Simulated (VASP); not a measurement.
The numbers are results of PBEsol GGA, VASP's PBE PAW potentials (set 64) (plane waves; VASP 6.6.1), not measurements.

Input for VASP

**INCAR**
```
LWAVE = .False.
EDIFF = 1E-7   # SCF stop (eV)
LASPH = .True.   # aspherical one-centre terms
LCHARG = .False.
NELM = 100   # most electronic steps
LMAXMIX = 6
ISMEAR = 1   # Methfessel-Paxton
SYSTEM = TbTe
ALGO = Normal
PREC = Accurate
LREAL = .False.
ISIF = 2
ENCUT = 480   # plane-wave cut-off (eV)
SIGMA = 0.1
GGA = PS
```

### POSCAR
```
TbTe
1
    0.0000000000     3.0442716681     3.0442716681
    3.0442716681     0.0000000000     3.0442716681
    3.0442716681     3.0442716681     0.0000000000
Tb Te
1 1
Direct
  0.0000000000   0.0000000000   0.0000000000
  0.4753635654   0.5246364346   0.4753635654
```

KPOINTS:
```
kpoints
0
G
 10 10 10
0 0 0
```

POTCAR, in this order: Tb_3 Te (PBE.64 set). Program: vasp_std.

The resulting files:

### OUTCAR
```
 ion  position               nearest neighbor table
   1  0.000  0.000  0.000-   2 2.89   2 3.05   2 3.05   2 3.05   2 3.05   2 3.19
   2  0.475  0.525  0.475-   1 2.89   1 3.05   1 3.05   1 3.05   1 3.05   1 3.19
  LATTYP: Found a face centered cubic cell.
 ALAT       =     6.0885433362
 Subroutine PRICEL returns:
 Original cell was already a primitive cell.
 Subroutine GETGRP returns: Found  8 space group operations
The static configuration has the point symmetry C_4v.
The dynamic configuration has the point symmetry C_4v.
 Subroutine INISYM returns: Found  8 space group operations
 Subroutine IBZKPT returns following result:
 Found    102 irreducible k-points:

 Following reciprocal coordinates:
            Coordinates               Weight
  0.000000  0.000000  0.000000      1.000000
  0.100000  0.000000  0.000000      8.000000
  0.200000  0.000000  0.000000      8.000000
  0.300000  0.000000  0.000000      8.000000
  0.400000  0.000000  0.000000      8.000000
  0.500000  0.000000  0.000000      4.000000
  0.100000  0.100000  0.000000      4.000000
  0.100000  0.000000  0.100000      2.000000
  0.200000  0.100000  0.000000     16.000000
...
```

OSZICAR:
```
       N       E                     dE             d eps       ncg     rms          rms(c)
DAV:   1     0.425446983214E+02    0.42545E+02   -0.61030E+03  2244   0.105E+03
DAV:   2    -0.844597961348E+01   -0.50991E+02   -0.48709E+02  2773   0.212E+02
DAV:   3    -0.111216575916E+02   -0.26757E+01   -0.25988E+01  2865   0.361E+01
DAV:   4    -0.111895475556E+02   -0.67890E-01   -0.66842E-01  3158   0.593E+00
DAV:   5    -0.111912128168E+02   -0.16653E-02   -0.16623E-02  2988   0.688E-01    0.208E+01
DAV:   6    -0.111714501018E+02    0.19763E-01   -0.58984E-02  3021   0.165E+00    0.127E+01
DAV:   7    -0.111764547855E+02   -0.50047E-02   -0.44368E-02  3320   0.166E+00    0.306E-01
DAV:   8    -0.111747466076E+02    0.17082E-02   -0.94530E-03  2698   0.672E-01    0.123E-01
DAV:   9    -0.111747729473E+02   -0.26340E-04   -0.42748E-04  2814   0.178E-01    0.803E-02
DAV:  10    -0.111747726523E+02    0.29506E-06   -0.12681E-05  2745   0.285E-02    0.288E-02
DAV:  11    -0.111747728362E+02   -0.18393E-06   -0.19910E-06  2891   0.120E-02    0.104E-02
DAV:  12    -0.111747726578E+02    0.17841E-06   -0.19613E-07  2251   0.318E-03    0.718E-03
DAV:  13    -0.111747724511E+02    0.20670E-06   -0.12366E-07  1964   0.292E-03    0.692E-04
DAV:  14    -0.111747724660E+02   -0.14930E-07   -0.15508E-08  1602   0.138E-03
   1 F= -.11174772E+02 E0= -.11175104E+02  d E =0.993854E-03
```

**OUTCAR**
```
------------------------ aborting loop because EDIFF is reached ----------------------------------------
  FORCE on cell =-STRESS in cart. coord.  units (eV):
  Direction    XX          YY          ZZ          XY          YZ          ZX
  --------------------------------------------------------------------------------------
  Total       -0.0690651      0.8350097     -0.0690651      0.0000000      0.0000000      0.0000000
  in kB       -1.9610506     23.7094727     -1.9610506      0.0000000      0.0000000      0.0000000
  external PRESSURE =       6.5957905 kB  Pullay stress =       0.0000000 kB
  volume of cell :       56.43
      direct lattice vectors                 reciprocal lattice vectors
     0.000000000  3.044271668  3.044271668    -0.164242898  0.164242898  0.164242898
     3.044271668  0.000000000  3.044271668     0.164242898 -0.164242898  0.164242898
     3.044271668  3.044271668  0.000000000     0.164242898  0.164242898 -0.164242898
 POSITION                                       TOTAL-FORCE (eV/Angst)
 -----------------------------------------------------------------------------------
      0.00000      0.00000      0.00000         0.000000     -0.998767      0.000000
      3.04427      2.89427      3.04427         0.000000      0.998767      0.000000
 -----------------------------------------------------------------------------------
    total drift:                                0.000000     -0.000003      0.000000
  FREE ENERGIE OF THE ION-ELECTRON SYSTEM (eV)
  ---------------------------------------------------
  free  energy   TOTEN  =       -11.1747724660 eV

  energy  without entropy=      -11.1757663201  energy(sigma->0) =      -11.17510375
```
(Selected blocks of OUTCAR.)

The 4f electrons are frozen in the core of the lanthanide potential, so 4f levels, which can set the real gap, and their magnetism are missing.

The structure comes from a computed database's TbTe entry (Fm-3m); how it stands against other phases isn't given here. This cell was strained or had an atom moved on purpose. The electron count is odd and the run is not spin-polarised, which forces a metal.
